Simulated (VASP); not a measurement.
# Be3BiP (antiperovskite type (invented)) (Pm-3m) in VASP: further runs

Runs on Be3BiP (antiperovskite type (invented)). Level: LDA. Tasks: single point, relaxation of cell and atoms.

All numbers are computed with VASP 6.6.1; they aren't measurements. Logs are shortened: lines on timing, memory, paths and dates and some standing lists are left out, and cuts for length are marked.

### 1 The cell of the first run

The structure is cubic, space group Pm-3m (No. 221). Conventional cell: a = 4.225 Å, b = 4.225 Å, c = 4.225 Å, α = 90.00°, β = 90.00°, γ = 90.00°. Within 3.9 Å of Bi (site symmetry m-3m) lie 12 Be at 2.99 Å and 8 P at 3.66 Å. P (site symmetry m-3m) has 6 Be at 2.11 Å within 2.8 Å. Be (site symmetry 4/mmm) has 2 P at 2.11 Å within 2.8 Å.

### 2 Single point, LDA

INCAR

```
SYSTEM = Be3BiP
PREC     = Accurate       ! precision mode
ENCUT    = 520            ! plane-wave cutoff, eV
EDIFF    = 1E-6           ! SCF threshold, eV
ISMEAR   = 0              ! smearing method
SIGMA    = 0.1            ! smearing width, eV
LREAL    = .FALSE.        ! projectors in reciprocal space
LASPH    = .TRUE.         ! aspherical terms in the spheres
NELM     = 100            ! most SCF steps
ALGO     = Normal         ! electronic algorithm
ISIF     = 2              ! what is computed and relaxed
LWAVE    = .FALSE.        ! write WAVECAR
LCHARG   = .FALSE.        ! write CHGCAR
NBANDS   = 21             ! bands
```

KPOINTS

```
Automatic mesh
0
G
  8 8 8
  0 0 0
```

POSCAR

```
Be3BiP
1.0
    4.2252013365      0.0000000000      0.0000000000
    0.0000000000      4.2252013365      0.0000000000
    0.0000000000      0.0000000000      4.2252013365
Bi P Be
1 1 3
Direct
    0.0000000000      0.0000000000      0.0000000000
    0.5000000000      0.5000000000      0.5000000000
    0.5000000000      0.5000000000      0.0000000000
    0.5000000000      0.0000000000      0.5000000000
    0.0000000000      0.5000000000      0.5000000000
```

Potentials or basis: VASP PAW LDA potentials, release 64 (Bi_d, P, Be).

Launch:

```console
$ cat potpaw_LDA.64/Bi_d/POTCAR potpaw_LDA.64/P/POTCAR potpaw_LDA.64/Be/POTCAR > POTCAR
$ mpirun -np 1 vasp_std > vasp.out
```

OUTCAR:

```text
SYSTEM = Be3BiP
   PREC = Accurate
   ENCUT = 520
   EDIFF = 1E-6
   ISMEAR = 0
   LREAL = .FALSE.
   LASPH = .TRUE.
   NELM = 100
   ISIF = 2

 ion  position               nearest neighbor table
   1  0.000  0.000  0.000-   3 2.99   4 2.99   5 2.99   4 2.99   5 2.99   3 2.99   5 2.99   5 2.99
                             3 2.99   4 2.99   4 2.99   3 2.99
   2  0.500  0.500  0.500-   3 2.11   4 2.11   5 2.11   3 2.11   4 2.11   5 2.11
   3  0.500  0.500  0.000-   2 2.11   2 2.11   1 2.99   1 2.99   1 2.99   1 2.99
   4  0.500  0.000  0.500-   2 2.11   2 2.11   1 2.99   1 2.99   1 2.99   1 2.99
   5  0.000  0.500  0.500-   2 2.11   2 2.11   1 2.99   1 2.99   1 2.99   1 2.99

  LATTYP: Found a simple cubic cell.
 ALAT       =     4.2252013365

  Lattice vectors:

 A1 = (   4.2252013365,   0.0000000000,   0.0000000000)
 A2 = (   0.0000000000,   4.2252013365,   0.0000000000)
 A3 = (   0.0000000000,   0.0000000000,   4.2252013365)

Analysis of symmetry for initial positions (statically):
=====================================================================
 Subroutine PRICEL returns:
 Original cell was already a primitive cell.

 Routine SETGRP: Setting up the symmetry group for a
 simple cubic supercell.

 Subroutine GETGRP returns: Found 48 space group operations
[... 9 lines left out ...]

 Routine SETGRP: Setting up the symmetry group for a
 simple cubic supercell.

 Subroutine GETGRP returns: Found 48 space group operations
[... 11 lines left out ...]
                                     Primitive cell

  volume of cell :      75.4297

  direct lattice vectors                    reciprocal lattice vectors
     4.225201336  0.000000000  0.000000000     0.236675112  0.000000000  0.000000000
     0.000000000  4.225201336  0.000000000     0.000000000  0.236675112  0.000000000
     0.000000000  0.000000000  4.225201336     0.000000000  0.000000000  0.236675112

  length of vectors
     4.225201336  4.225201336  4.225201336     0.236675112  0.236675112  0.236675112

  position of ions in fractional coordinates (direct lattice)
     0.000000000  0.000000000  0.000000000
     0.500000000  0.500000000  0.500000000
     0.500000000  0.500000000  0.000000000
     0.500000000  0.000000000  0.500000000
     0.000000000  0.500000000  0.500000000

  ion indices of the primitive-cell ions
   primitive index   ion index
                 1           1
                 2           2
                 3           3
                 4           4
                 5           5

----------------------------------------------------------------------------------------

 KPOINTS: Automatic mesh

Automatic generation of k-mesh.
 Grid dimensions read from file:
 generate k-points for:    8    8    8

 Generating k-lattice:

  Cartesian coordinates                     Fractional coordinates (reciprocal lattice)
     0.029584389  0.000000000  0.000000000     0.125000000  0.000000000  0.000000000
     0.000000000  0.029584389  0.000000000     0.000000000  0.125000000  0.000000000
     0.000000000  0.000000000  0.029584389     0.000000000  0.000000000  0.125000000

  Length of vectors
     0.029584389  0.029584389  0.029584389

  Shift w.r.t. Gamma in fractional coordinates (k-lattice)
     0.000000000  0.000000000  0.000000000

 Subroutine IBZKPT returns following result:
 ===========================================

 Found     35 irreducible k-points:

 Following reciprocal coordinates:
            Coordinates               Weight
  0.000000  0.000000  0.000000      1.000000
  0.125000  0.000000  0.000000      6.000000
  0.250000  0.000000  0.000000      6.000000
  0.375000  0.000000  0.000000      6.000000
  0.500000  0.000000  0.000000      3.000000
  0.125000  0.125000  0.000000     12.000000
[... 16 lines left out ...]
  0.375000  0.375000  0.125000     24.000000
  0.500000  0.375000  0.125000     24.000000
 [... further k-points ...]
   k-points           NKPTS =     35   k-points in BZ     NKDIM =     35   number of bands    NBANDS=     21
   number of dos      NEDOS =    301   number of ions     NIONS =      5
   total plane-waves  NPLWV =  32768
   dimension x,y,z NGX =    32 NGY =   32 NGZ =   32
   dimension x,y,z NGXF=    64 NGYF=   64 NGZF=   64
   ions per type =               1   1   3
   NGX,Y,Z   is equivalent  to a cutoff of  12.59, 12.59, 12.59 a.u.
   NGXF,Y,Z  is equivalent  to a cutoff of  25.18, 25.18, 25.18 a.u.
 SYSTEM =  Be3BiP
   PREC   = accura    normal or accurate (medium, high low for compatibility)
   ISTART =      0    job   : 0-new  1-cont  2-samecut
   ICHARG =      2    charge: 1-file 2-atom 10-const
   ISPIN  =      1    spin polarized calculation?
   LNONCOLLINEAR =      F non collinear calculations
   LSORBIT =      F    spin-orbit coupling
   LASPH  =      T    aspherical Exc in radial PAW
   ENCUT  =  520.0 eV  38.22 Ry    6.18 a.u.   7.86  7.86  7.86*2*pi/ulx,y,z
   NELM   =    100;   NELMIN=  2; NELMDL= -5     # of ELM steps
   EDIFF  = 0.1E-05   stopping-criterion for ELM
   LREAL  =      F    real-space projection
   EDIFFG = 0.1E-04   stopping-criterion for IOM
   NSW    =      0    number of steps for IOM
   IBRION =     -1    ionic relax: 0-MD 1-quasi-New 2-CG
   NFREE  =      0    steps in history (QN), initial steepest desc. (CG)
   ISIF   =      2    stress and relaxation
   ISYM   =      2    0-nonsym 1-usesym 2-fastsym
   POTIM  = 0.5000    time-step for ionic-motion
   TEBEG  =    0.0;   TEEND  =   0.0 temperature during run
   PSTRESS=    0.0 pullay stress
   NELECT =      26.0000    total number of electrons
   NUPDOWN=      -1.0000    fix difference up-down
   EMIN   =  10.00;   EMAX   =-10.00  energy-range for DOS
   EFERMI =   0.00;   METHOD = LEGACY
   ISMEAR =     0;   SIGMA  =   0.10  broadening in eV -4-tet -1-fermi 0-gaus
   EFERMI_NEDOS =   21; number of points for ismear=-14 and -15
   IALGO  =     38    algorithm
   IMIX   =      4    mixing-type and parameters
     AMIX     =   0.40;   BMIX     =  1.00
     AMIX_MAG =   1.60;   BMIX_MAG =  1.00
  volume/ion in A,a.u.               =      15.09       101.80
  Fermi-wavevector in a.u.,A,eV,Ry     =   1.147850  2.169122 17.926492  1.317560
  Thomas-Fermi vector in A             =   2.284528
   LORBIT       =      0    0 simple, 1 ext, 2 COOP (PROOUT), +10 PAW based schemes
   GGA     = CA    functional components
   LHFCALC =     F    Hartree Fock is set to
   AEXX    =    0.0000 exact exchange contribution
   IVDW    =     0    specifies the selected vdW correction
   LEPSILON=     F    determine dielectric tensor
   LRPA    =     F    only Hartree local field effects (RPA)
 non-spin polarized calculation
 Gauss-broadening in eV      SIGMA  =   0.10
  energy-cutoff  :      520.00
  volume of cell :       75.43
 maximum number of plane-waves:      2048
 NGX is ok and might be reduce to    32
   NGX = 15   NGY = 15   NGZ = 15

 number of electron      26.0000008 magnetization

 Free energy of the ion-electron system (eV)
  ---------------------------------------------------
  ext. energy  EPLUGINS =         0.00000000
  ---------------------------------------------------
  free energy    TOTEN  =       -20.59534178 eV

  energy without entropy =      -20.59176025  energy(sigma->0) =      -20.59355101

 E-fermi :   7.2665     XC(G=0): -10.4047

 val. band max:        7.2510586427   @ k =   0.1250   0.0000   0.0000
 cond. band min:       7.2701948868   @ k =   0.5000   0.5000   0.0000
 fundamental gap:      0.0191362441
 Fermi energy:         7.2664640164

 k-point     1 :       0.0000    0.0000    0.0000
  band No.  band energies     occupation
      1     -15.0600      2.00000
      2     -15.0600      2.00000
      3     -15.0503      2.00000
      4     -15.0503      2.00000
      5     -15.0503      2.00000
      6      -6.3679      2.00000
[... 13 lines left out ...]
     20      13.3395      0.00000
     21      13.3395      0.00000

 k-point     2 :       0.1250    0.0000    0.0000
  band No.  band energies     occupation
      1     -15.0599      2.00000
      2     -15.0565      2.00000
      3     -15.0516      2.00000
      4     -15.0516      2.00000
      5     -15.0502      2.00000
      6      -6.2725      2.00000
[... 13 lines left out ...]
     20      13.4020      0.00000
     21      14.2792      0.00000

 k-point     3 :       0.2500    0.0000    0.0000
  band No.  band energies     occupation
      1     -15.0598      2.00000
      2     -15.0548      2.00000
      3     -15.0548      2.00000
      4     -15.0500      2.00000
      5     -15.0480      2.00000
      6      -5.9953      2.00000
[... 13 lines left out ...]
     20      13.5691      0.00000
     21      14.0648      0.00000

 k-point     4 :       0.3750    0.0000    0.0000
  band No.  band energies     occupation
      1     -15.0596      2.00000
      2     -15.0580      2.00000
      3     -15.0580      2.00000
      4     -15.0498      2.00000
      5     -15.0394      2.00000
      6      -5.5790      2.00000
[... 13 lines left out ...]
     20      12.9576      0.00000
     21      12.9577      0.00000

 k-point     5 :       0.5000    0.0000    0.0000
  band No.  band energies     occupation
      1     -15.0595      2.00000
      2     -15.0593      2.00000
      3     -15.0593      2.00000
      4     -15.0496      2.00000
      5     -15.0359      2.00000
      6      -5.2718      2.00000
[... 13 lines left out ...]
     20      12.3600      0.00000
     21      12.8510      0.00000
[... 382 lines left out ...]
     20      12.4563      0.00000
     21      14.1495      0.00000

 k-point    22 :       0.5000    0.2500    0.1250
  band No.  band energies     occupation
      1     -15.0641      2.00000
      2     -15.0601      2.00000
      3     -15.0552      2.00000
      4     -15.0484      2.00000
      5     -15.0305      2.00000
      6      -5.0901      2.00000
[... 13 lines left out ...]
     20      11.8811      0.00000
     21      13.4697      0.00000

 k-point    23 :       0.3750    0.3750    0.1250
  band No.  band energies     occupation
      1     -15.0661      2.00000
      2     -15.0585      2.00000
      3     -15.0583      2.00000
      4     -15.0454      2.00000
      5     -15.0282      2.00000
      6      -5.0769      2.00000
[... 13 lines left out ...]
     20      12.6435      0.00000
     21      14.0877      0.00000

 k-point    24 :       0.5000    0.3750    0.1250
  band No.  band energies     occupation
      1     -15.0675      2.00000
      2     -15.0597      2.00000
      3     -15.0582      2.00000
      4     -15.0446      2.00000
      5     -15.0253      2.00000
      6      -4.9812      2.00000
[... 13 lines left out ...]
     20      12.4259      0.00000
     21      13.8108      0.00000

 [... further k-points ...]
[... 5 lines left out ...]
  --------------------------------------------------------------------------------------
  -------------------------------------------------------------------------------------
  Total        0.0234645      0.0234645      0.0234645     -0.0000000      0.0000000     -0.0000000
  in kB        0.4984019      0.4984019      0.4984019     -0.0000000      0.0000000     -0.0000000
  external PRESSURE =       0.4984019 kB  Pullay stress =       0.0000000 kB

 VOLUME and BASIS-vectors are now :
 -----------------------------------------------------------------------------
  energy-cutoff  :      520.00
  volume of cell :       75.43
      direct lattice vectors                 reciprocal lattice vectors
     4.225201336  0.000000000  0.000000000     0.236675112  0.000000000  0.000000000
     0.000000000  4.225201336  0.000000000     0.000000000  0.236675112  0.000000000
     0.000000000  0.000000000  4.225201336     0.000000000  0.000000000  0.236675112

 POSITION                                       TOTAL-FORCE (eV/Angst)
 -----------------------------------------------------------------------------------
      0.00000      0.00000      0.00000         0.000000      0.000000      0.000000
      2.11260      2.11260      2.11260         0.000000      0.000000      0.000000
      2.11260      2.11260      0.00000         0.000000      0.000000      0.000000
      2.11260      0.00000      2.11260         0.000000      0.000000      0.000000
      0.00000      2.11260      2.11260         0.000000      0.000000      0.000000
 -----------------------------------------------------------------------------------
    total drift:                                0.000000      0.000000      0.000000

  FREE ENERGIE OF THE ION-ELECTRON SYSTEM (eV)
  ---------------------------------------------------
  free  energy   TOTEN  =       -20.5953417779 eV

  energy  without entropy=      -20.5917602473  energy(sigma->0) =      -20.59355101
```

Run time: 39 s. Hardware: 1 thread of Intel Xeon Platinum 8375C at 2.90GHz (Ice Lake), shared host; peak memory 0.19 GiB.

Results:

```
Free energy            : -20.5953 eV
Pressure               : 0.0 GPa
Band gap on the k mesh : zero (band 13 reaches 7.54 eV, above the bottom of band 14 at 6.84 eV)
```

Caveat: spin-orbit coupling is left out, which moves the levels of the heavy elements.

[end of part 1 of 2]
